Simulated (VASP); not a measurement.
A VASP calculation is set up with these files.

**KPOINTS**
```
Automatic mesh
0
Gamma
5 5 3
0 0 0
```

### POSCAR
```
ZrSe2
1
    1.9227000000    -3.3302140000     0.0000000000
    1.9227000000     3.3302140000     0.0000000000
    0.0000000000     0.0000000000     6.2628000000
Zr Se
1 2
Direct
  0.0000000000   0.0000000000   0.0000000000
  0.3333330000   0.6666670000   0.2550000000
  0.6666670000   0.3333330000   0.7450000000
```

**INCAR**
```
SYSTEM = ZrSe2
PREC = Accurate
ENCUT = 400
EDIFF = 1E-6
NELM = 100
ALGO = Normal
LREAL = .FALSE.
LASPH = .TRUE.
ISMEAR = 0
SIGMA = 0.05
GGA = PE
LMAXMIX = 4
LWAVE = .FALSE.
LCHARG = .FALSE.
ISIF = 2
```

POTCAR, in this order: Zr_sv Se (PBE.64 set). Program: vasp_gam.

### Question
What happens when VASP runs on this input?

### Answer
There is a fault: the Γ-only program was given a k-mesh. VASP stops with an error: You are using the Gamma-point-only version with more than one k-point or some other non-Gamma k-point. ----> I REFUSE TO CONTINUE WITH THIS SICK JOB ... BYE!!! <----

File standard output:
```
 POSCAR found type information on POSCAR ZrSe
 POSCAR found :  2 types and       3 ions
 Reading from existing POTCAR
 Reading from existing POTCAR
 LDA part: xc-table for (Slater+PW92), standard interpolation

 -----------------------------------------------------------------------------
|                                                                             |
|     EEEEEEE  RRRRRR   RRRRRR   OOOOOOO  RRRRRR      ###     ###     ###     |
|     E        R     R  R     R  O     O  R     R     ###     ###     ###     |
|     E        R     R  R     R  O     O  R     R     ###     ###     ###     |
|     EEEEE    RRRRRR   RRRRRR   O     O  RRRRRR       #       #       #      |
|     E        R   R    R   R    O     O  R   R                               |
|     E        R    R   R    R   O     O  R    R      ###     ###     ###     |
|     EEEEEEE  R     R  R     R  OOOOOOO  R     R     ###     ###     ###     |
|                                                                             |
|     You are using the Gamma-point-only version with more than one           |
|     k-point or some other non-Gamma k-point.                                |
|                                                                             |
|       ---->  I REFUSE TO CONTINUE WITH THIS SICK JOB ... BYE!!! <----       |
|                                                                             |
 -----------------------------------------------------------------------------
```

To mend it, run vasp_std.

The mended run (PBE GGA, plane waves, VASP's PBE PAW potentials (set 64)) converges, and its OSZICAR ends with
```
   1 F= -.19523275E+02 E0= -.19523275E+02  d E =-.147241E-09
```

The compound is ZrSe2 in the 1T layered structure. The cell was not relaxed at this level.
